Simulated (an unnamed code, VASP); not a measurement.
# GaAs: VASP beside the unnamed code

One calculation is typed for both programs; each brings its own data sets and cutoff. How far apart do they land? The cell is taken from a series of VASP runs on this material, whose earlier steps may have relaxed, scaled or displaced it; both programs get it as it stands.

Method: plane waves, with VASP 6.6.1 beside it; relaxation of cell and atoms at LDA, in the unnamed code.

## 1. Set-up

The structure is cubic, space group F-43m (No. 216). The conventional cell has a = 5.609 Å, b = 5.609 Å, c = 5.609 Å, α = 90.00°, β = 90.00°, γ = 90.00°. Nearest to Ga lie 4 As at 2.43 Å. As has 4 Ga at 2.43 Å nearest. Farther neighbours are not listed.

## 2. VASP: relaxation of cell and atoms, LDA

The relaxed volume is the usual yardstick between codes: its relative difference is about their pressure difference at one cell divided by the bulk modulus.

Lines of VASP's logs that name or quote its potential files are left out.

INCAR

```
SYSTEM = GaAs
PREC = Accurate
ENCUT = 450
EDIFF = 1E-07
NELM = 120
ISMEAR = 0
SIGMA = 0.02
LREAL = .FALSE.
ALGO = Normal
GGA = CA
NBANDS = 15
LORBIT = 11
LWAVE = .FALSE.
LCHARG = .FALSE.
KPAR = 8
IBRION = 2
NSW = 40
ISIF = 3
EDIFFG = -0.005
POTIM = 0.4
```

POSCAR

```
GaAs
1.0
    0.0000000000      2.8045104127      2.8045104127
    2.8045104127      0.0000000000      2.8045104127
    2.8045104127      2.8045104127      0.0000000000
Ga As
1 1
Direct
    0.0000000000      0.0000000000      0.0000000000
    0.2500000000      0.2500000000      0.2500000000
```

KPOINTS

```
Automatic mesh
0
Gamma
9 9 9
0 0 0
```

PAW data sets: Ga_d and As (LDA family, release 64).

Run with:

```bash
$ mpirun -np 8 vasp_std
```

Numbers of over 12 decimals in the logs are rounded to 6 here.

Output:

```text
[banner, memory and clock lines left out]
running    8 mpi-ranks, on    1 nodes
 distrk:  each k-point on    1 cores,    8 groups
 distr:  one band on    1 cores,    1 groups

 POSCAR found type information on POSCAR GaAs
 POSCAR found :  2 types and       2 ions
|                                                                             |
|           W    W    AA    RRRRR   N    N  II  N    N   GGGG   !!!           |
|           W    W   A  A   R    R  NN   N  II  NN   N  G    G  !!!           |
|           W    W  A    A  R    R  N N  N  II  N N  N  G       !!!           |
|           W WW W  AAAAAA  RRRRR   N  N N  II  N  N N  G  GGG   !            |
|           WW  WW  A    A  R   R   N   NN  II  N   NN  G    G                |
|           W    W  A    A  R    R  N    N  II  N    N   GGGG   !!!           |
|                                                                             |
|     For optimal performance we recommend to set                             |
|       NCORE = 2 up to number-of-cores-per-socket                            |
|     NCORE specifies how many cores store one orbital (NPAR=cpu/NCORE).      |
|     This setting can greatly improve the performance of VASP for DFT.       |
|     The default, NCORE=1 might be grossly inefficient on modern             |
|     multi-core architectures or massively parallel machines. Do your        |
|     Unfortunately you need to use the default for GW and RPA                |
|     calculations (for HF NCORE is supported but not extensively tested      |
|     yet).                                                                   |
|                                                                             |

 LDA part: xc-table for (Slater(with rela. corr.)+CA(PZ))
 , standard interpolation
 POSCAR, INCAR and KPOINTS ok, starting setup
 FFT: planning ... GRIDC
 FFT: planning ... GRID_SOFT
 FFT: planning ... GRID
 WAVECAR not read
 entering main loop
       N       E                     dE             d eps       ncg     rms          rms(c)
DAV:   1     0.761070724958E+02    0.76107E+02   -0.84383E+03  1082   0.154E+03
DAV:   2    -0.376930621001E+01   -0.79876E+02   -0.76840E+02  1190   0.295E+02
DAV:   3    -0.977836291862E+01   -0.60091E+01   -0.59869E+01  1260   0.662E+01
DAV:   4    -0.987247978721E+01   -0.94117E-01   -0.94097E-01  1279   0.920E+00
DAV:   5    -0.987379222377E+01   -0.13124E-02   -0.13124E-02  1316   0.977E-01    0.307E+00
DAV:   6    -0.968515482263E+01    0.18864E+00   -0.23080E-01  1582   0.882E+00    0.180E+00
DAV:   7    -0.964263504877E+01    0.42520E-01   -0.67031E-02  1488   0.201E+00    0.525E-01
DAV:   8    -0.963944012310E+01    0.31949E-02   -0.90671E-03  1281   0.110E+00    0.109E-01
DAV:   9    -0.963941048873E+01    0.29634E-04   -0.71543E-04  1296   0.337E-01    0.420E-02
DAV:  10    -0.963941546680E+01   -0.49781E-05   -0.41020E-05  1629   0.691E-02    0.221E-02
DAV:  11    -0.963942028539E+01   -0.48186E-05   -0.65580E-06  1218   0.396E-02    0.241E-03
DAV:  12    -0.963942017739E+01    0.10800E-06   -0.45001E-07  1295   0.954E-03    0.191E-03
DAV:  13    -0.963942017814E+01   -0.75397E-09   -0.67322E-08   875   0.215E-03
   1 F= -.96394202E+01 E0= -.96394202E+01  d E =-.963942E+01
 curvature:   0.00 expect dE= 0.000E+00 dE for cont linesearch  0.000E+00
 trial: gam= 0.00000 g(F)=  0.104E-46 g(S)=  0.213E-06 ort = 0.000E+00 (trialstep = 0.100E+01)
 search vector abs. value=  0.213E-06
 reached required accuracy - stopping structural energy minimisation
```

Hardware: 8 MPI ranks of Intel Xeon Platinum 8488C (Sapphire Rapids), shared host.

From OUTCAR (step 2):

```text
ion  position               nearest neighbor table
   1  0.000  0.000  0.000-   2 2.43   2 2.43   2 2.43   2 2.43
   2  0.250  0.250  0.250-   1 2.43   1 2.43   1 2.43   1 2.43

  LATTYP: Found a face centered cubic cell.
 ALAT       =     5.6090208254

 Subroutine GETGRP returns: Found 24 space group operations
 (whereof 24 operations were pure point group operations)

The static configuration has the point symmetry T_d .

 Found     35 irreducible k-points:

   k-points           NKPTS =     35   k-points in BZ     NKDIM =     35   number of bands    NBANDS=     15

   dimension x,y,z NGX =    28 NGY =   28 NGZ =   28
   dimension x,y,z NGXF=    56 NGYF=   56 NGZF=   56

   ENCUT  =  450.0 eV  33.07 Ry    5.75 a.u.   6.86  6.86  6.86*2*pi/ulx,y,z

   NELECT =      18.0000    total number of electrons

 k-points in reciprocal lattice and weights: Automatic mesh
   0.00000000  0.00000000  0.00000000       0.001
   0.11111111  0.00000000  0.00000000       0.011
   0.22222222  0.00000000  0.00000000       0.011
   0.33333333  0.00000000  0.00000000       0.011
   0.44444444  0.00000000  0.00000000       0.011
   0.11111111  0.11111111  0.00000000       0.008
   0.22222222  0.11111111  0.00000000       0.033
   0.33333333  0.11111111  0.00000000       0.033
   0.44444444  0.11111111  0.00000000       0.033
[...]
-0.33333333  0.44444444  0.11111111       0.033
  -0.33333333  0.44444444  0.22222222       0.033

 average (electrostatic) potential at core
       1 -67.3245       2 -53.5778

 E-fermi :   4.1426

 k-point     1 :       0.0000    0.0000    0.0000
  band No.  band energies     occupation
    ...
      5     -10.8590      2.00000
      6      -8.9065      2.00000
      7       4.0311      2.00000
      8       4.0311      2.00000
      9       4.0311      2.00000
     10       4.5429      0.00000
     11       7.7104      0.00000
     12       7.7104      0.00000
     13       7.7104      0.00000
     14      11.4511      0.00000
    ...

 k-point     2 :       0.1111    0.0000    0.0000
  band No.  band energies     occupation
    ...
      5     -10.8591      2.00000
      6      -8.7569      2.00000
      7       2.2777      2.00000
      8       3.8298      2.00000
      9       3.8298      2.00000
     10       5.5623      0.00000
     11       8.0041      0.00000
     12       8.0041      0.00000
     13       8.0545      0.00000
     14      12.2584      0.00000
    ...

 k-point     3 :       0.2222    0.0000    0.0000
  band No.  band energies     occupation
    ...
      5     -10.8589      2.00000
      6      -8.3317      2.00000
      7       0.2635      2.00000
      8       3.4250      2.00000
      9       3.4250      2.00000
     10       5.5130      0.00000
     11       8.5116      0.00000
     12       8.5116      0.00000
     13       9.5192      0.00000
     14      12.9384      0.00000
    ...

  Total       -0.0019192     -0.0019192     -0.0019192     -0.0000000     -0.0000000      0.0000000
  in kB       -0.0697000     -0.0697000     -0.0697000     -0.0000000     -0.0000000      0.0000000
  external PRESSURE =      -0.0697000 kB  Pullay stress =       0.0000000 kB

  energy-cutoff  :      450.00
  volume of cell :       44.12
      direct lattice vectors                 reciprocal lattice vectors
     0.000000000  2.804510413  2.804510413    -0.178284237  0.178284237  0.178284237
     2.804510413  0.000000000  2.804510413     0.178284237 -0.178284237  0.178284237
     2.804510413  2.804510413  0.000000000     0.178284237  0.178284237 -0.178284237

 POSITION                                       TOTAL-FORCE (eV/Angst)
 -----------------------------------------------------------------------------------
      0.00000      0.00000      0.00000         0.000000      0.000000     -0.000000
      1.40226      1.40226      1.40226        -0.000000     -0.000000      0.000000
 -----------------------------------------------------------------------------------
    total drift:                                0.000001      0.000001      0.000001

  FREE ENERGIE OF THE ION-ELECTRON SYSTEM (eV)
  ---------------------------------------------------
  free  energy   TOTEN  =        -9.6394201781 eV

  energy  without entropy=       -9.6394201781  energy(sigma->0) =       -9.63942018

 reached required accuracy - stopping structural energy minimisation

 total charge
# of ion       s       p       d       tot
------------------------------------------
    1        0.894   0.830   9.998  11.722
    2        1.216   1.611   0.033   2.860
--------------------------------------------------
tot          2.110   2.441  10.031  14.582

[... 3 further parts left out ...]
```

CONTCAR:

```
GaAs
   1.00000000000000
     0.0000000000000000    2.8045104127000000    2.8045104127000000
     2.8045104127000000    0.0000000000000000    2.8045104127000000
     2.8045104127000000    2.8045104127000000    0.0000000000000000
  Ga              As
     1     1
Direct
     0.0000000000000000    0.0000000000000000    0.0000000000000000
     0.2500000000000000    0.2500000000000000    0.2500000000000000
```

The run keeps the 24 symmetry operations of its start, so it cannot find a distortion of lower symmetry.

## 3. The unnamed code: relaxation of cell and atoms, LDA

The unnamed code runs on its default PAW (the set named soft_2) files.

The same cell, functional (in two slightly different forms), mesh and smearing now go to the unnamed code, which takes its cutoff from its data sets.

input.yaml

```yaml
crystal:
  lattice:
    - [0.0, 2.8045104127, 2.8045104127]
    - [2.8045104127, 0.0, 2.8045104127]
    - [2.8045104127, 2.8045104127, 0.0]
  atoms:
    - { symbol: Ga, position: [0.0, 0.0, 0.0] }
    - { symbol: As, position: [0.25, 0.25, 0.25] }
hamiltonian:
  xc: lda
  pseudopotentials: { kind: paw }
kpoints:
  mp_grid: { grid: [9, 9, 9] }
scf:
  occupations: { method: gaussian, width: 0.02 }
relax:
  f_tol: 0.01
  max_steps: 60
  cell: { stress_tol: 0.05 }
output:
  forces: true
  stress: true
```

Run with:

```bash
$ dft run input.yaml --threads 4 --pin off --max-ram 9216MiB --backend cpu --events-out ev --progress --plain --runs-dir out
```

Output:

```text
Engine: dft, aarch64-unknown-linux-gnu
Pseudopotentials: kind: paw
Pseudopotential: Ga, paw, valence charge 13, recommended cutoff 420 eV (normal), Ga.paw
Pseudopotential: As, paw, valence charge 15, recommended cutoff 420 eV (normal), As.paw
Functional definition: SPW92
  exchange = slater_x
  correlation = pw_c
Crystal: 2 atoms, lattice volume = 44.117 Å³
Basis set: ecut = 420 eV, 869 PW (Γ)
Bands: 18, of which v1, the nominal top of the filled ones, is band 14 counted from 1 (13 counted from 0)
Symmetry: 24 space group operations
Space group: F-43m (ITA 216), of the structure as read, at distance tolerance 3.5e-5 Å
k-points: 35 of 729 (time reversal used)
Non-local potential: Ga, projectors of the file, l = 0: 2, l = 1: 2, l = 2: 3, l = 3: 1
Non-local potential: As, projectors of the file, l = 0: 2, l = 1: 2, l = 2: 3, l = 3: 1
PAW form: soft (Blöchl's): semilocal exchange-correlation on the pseudo side does not see the compensation charge
PAW frozen core: Ga, regenerated for the run's functional, and the local potential with it (the file was generated under x = pbe(κ = 0.804, μ = 0.219515), c = pbe(β = 0.066725))
PAW frozen core: As, regenerated for the run's functional, and the local potential with it (the file was generated under x = pbe(κ = 0.804, μ = 0.219515), c = pbe(β = 0.066725))
PAW one-centre angular grid: Ga, 590 points (default); XC on 64 Gauss nodes
PAW one-centre angular grid: As, 590 points (default); XC on 64 Gauss nodes
Initial density: superposition of atomic densities (neutral atoms: chi_scale 0, normalization atom), corrected by the library's trained network
Initial wavefunctions: pseudopotential atomic-orbital guess
Functional: x = slater, c = lda
SCF iter   1: F=—  HF=-8481.298007 eV  |F-HF|=—  |Δ(HF+E_count)|=         —  Δρ=5.14e-3  dr2=7.49e-3  ethr=1.77e-3  ⟨swp⟩=5.9  Hψ=2976  notcnv=0
preconditioner: auto → none  [insulator: Δε(μ)=0.436 eV  Ē_g=15.581 eV  σ=0.020 eV  W_gap=1.00  n_scr=14 (ndim 8)  ℏωp=23.7 eV  f_vac=0.080  D(μ)=0.00/eV (n_scr^D=0)  ε∞_Penn≈3.3]
SCF iter   2: F=—  HF=-8481.295214 eV  |F-HF|=—  |Δ(HF+E_count)|=   2.79e-3  Δρ=2.52e-3  dr2=1.04e-3  ethr=2.67e-5  ⟨swp⟩=2.4  Hψ=1308  notcnv=0
SCF iter   3: F=—  HF=-8481.295152 eV  |F-HF|=—  |Δ(HF+E_count)|=   6.14e-5  Δρ=6.91e-4  dr2=1.82e-4  ethr=3.72e-6  ⟨swp⟩=2.0  Hψ=1079  notcnv=0
SCF iter   4: F=—  HF=-8481.295076 eV  |F-HF|=—  |Δ(HF+E_count)|=   7.62e-5  Δρ=2.62e-4  dr2=1.33e-5  ethr=6.48e-7  ⟨swp⟩=2.0  Hψ=945  notcnv=0
SCF iter   5: F=—  HF=-8481.295071 eV  |F-HF|=—  |Δ(HF+E_count)|=   5.77e-6  Δρ=1.49e-5  dr2=1.04e-7  ethr=4.73e-8  ⟨swp⟩=2.0  Hψ=831  notcnv=0
SCF iter   6: F=-8481.295071 eV  HF=-8481.295071 eV  |F-HF|=2.60e-9  |Δ(HF+E_count)|=   2.69e-9  Δρ=4.12e-6  dr2=3.83e-9  ethr=3.57e-10  ⟨swp⟩=4.0  Hψ=2132  notcnv=0
SCF 1 converged in 6 iterations: F = -8481.295071 eV  dr2 = 3.83e-9
  greatest PAW one-centre occupation: 0.999 electrons in one spin orbital (limit 2), on the As atom at site 1 (counted from 0), in its partial waves of l = 2
relax step   1: F+E_penalty+E_count = -8481.29507051 eV  Δ(F+E_penalty+E_count) = +0.000e0 eV  max|allowed force component| = 1.388e-16 eV/Å  Δτ_max = 0.0000 Å  P = -0.246 GPa  Ω = 44.117 Å³  (6 SCF iters, dr2 threshold 1.00e-7 eV, accepted)
[...]
relax step   2: F+E_penalty+E_count = -8481.29520156 eV  Δ(F+E_penalty+E_count) = -1.311e-4 eV  max|allowed force component| = 1.352e-17 eV/Å  Δτ_max = 0.0000 Å  P = -0.049 GPa  Ω = 43.999 Å³  energy of the carried Pulay correction = +2.238e-5 eV  (3 SCF iters, dr2 threshold 1.52e-7 eV, accepted)
[...]
relax step   3: F+E_penalty+E_count = -8481.29517880 eV  Δ(F+E_penalty+E_count) = +2.276e-5 eV  max|allowed force component| = 4.684e-17 eV/Å  Δτ_max = 0.0000 Å  P = -0.049 GPa  Ω = 43.999 Å³  stress off target by 4.86e-2 GPa  SCF on the basis re-selected at this cell (its energy is not comparable with the rows above)  (5 SCF iters)
basis re-selected at this cell: Δ(F+E_penalty+E_count) = +2.276e-5 eV, ΔP = +0.000 GPa vs the last step (what re-selecting the basis moved, of the pressure what is left beyond the Pulay correction that the steps carried, after the strain that the cell walked since its last selection, with what the two solves' SCF thresholds leave and, on support functions, any second-order correction that the steps lacked; it is no m [...]
SCF converged after 5 iterations
Free energy (F): -8481.295179 eV
Harris-Foulkes:  -8481.295179 eV  (|F-HF|=1.82e-12)
Internal energy: -8481.295179 eV  (E = F + TS)
E sigma→0 (E₀):  -8481.295179 eV
Fermi energy:    8.476388 eV
--- Per-component energies (eV) ---
  E_band       = -315.123887
  E_kinetic    = 220.933913
  E_local      = -3888.284600  (includes V_loc(G=0)·N_el)
  E_nonlocal   = -238.573391
  E_hartree    = 1958.456722
  E_xc         = -148.315422
  E_vxc        = -138.899452  (∫ρ·V_xc dr)
  E_paw        = -3666.661972  (= ΣΔE_a)
  E_vpaw       = -187.213643  (= ΣTr[D̂ρ^β])
  E_aug_tail   = -0.000106  (compensation charges beyond the density's cutoff)
  E_ewald      = -2722.654031
  E_core_change = 3.803710  (= ΣΔE_core)
  E_smearing   = -0.000000  (= −TS)
  E_closure    = 0.000000  (closes the sum)
  Σ components = -8481.295179   (vs F -8481.295179, Δ=0.00e0)
--- Forces (eV/Å), atoms counted from 1 ---
  atom   1  Ga     0.00000000     0.00000000    -0.00000000
  atom   2  As    -0.00000000    -0.00000000     0.00000000
  max |Σ_I F_I| component: 7.29e-17 eV/Å
--- Stress (GPa, compression-positive) ---
       -0.048587      -0.000000      -0.000000
       -0.000000      -0.048587       0.000000
       -0.000000       0.000000      -0.048587
  P = ⅓ Tr σ = -0.0486 GPa (-0.486 kbar)
--- Relaxed structure (2 steps of the walk, 2 accepted, 1 SCFs on fresh bases) ---
  F+E_penalty+E_count = -8481.29517880 eV   max|allowed force component| = 4.684e-17 eV/Å   (the final SCF, on the basis selected at the relaxed cell)
  cell:  # Å, volume = 43.9985 Å³
    - [0, 2.802008, 2.802008]
    - [2.802008, 0, 2.802008]
    - [2.802008, 2.802008, 0]
  atoms:
    - { symbol: Ga, position: [0, 0, 0] }
    - { symbol: As, position: [0.25, 0.25, 0.25] }
```

Run time: 1.9 s. Hardware: 4 threads of Arm Neoverse V2, shared host; peak memory 0.35 GiB.

## 4. Side by side

Known differences besides the potentials themselves: the two LDA forms differ slightly; both relaxations stop at a tolerance, which leaves soft axes loose, and VASP keeps its plane-wave basis; the data sets hold 28 valence electrons in the unnamed code (default PAW (the set named soft_2) files) and 18 in VASP; the cutoff is 420 eV in the unnamed code and 450 eV in VASP; VASP's log shows a relativistic correction to its local exchange, the unnamed code's none; the unnamed code adds a Pulay correction to the stress that steers its cell, VASP none. Total energies have different zeros and are not compared.

Compared:

```csv
quantity,unnamed code,VASP,difference
volume (Å³),44.00,44.12,-0.27 %
"edge a after relaxation, in the typed setting (Å)",3.963,3.966,-0.09 %
```

The walks stopped with -0.05 GPa left in the unnamed code and -0.01 GPa in VASP; each walk ends within a tolerance, so the volume difference is uncertain by about these residues over the bulk modulus, most in soft cells.

## 5. Outcome

```yaml
difference_in_volume_relaxation_of_cell_and_atoms_lda: -0.27 %
```

The difference in volume is -0.27 % (relaxation of cell and atoms, LDA), within the 1.2 % picked in this series as the mark of a large difference, as far as the stopping tolerances let one tell. How closely two codes agree says nothing of how well the functional describes the real material.

[Lines on the potential files, build, host, timing and source positions are cut from VASP's logs without a mark.]

[Logs are printed without paths, hosts, clocks, repeated set-up lines and the standing remarks that a program may print on its own settings, such as how far it seeks lower states.]

[Hosts, paths, dates, database ids (printed as entryN), source tags and the programs' standing remarks are cut or masked in the printed files.]
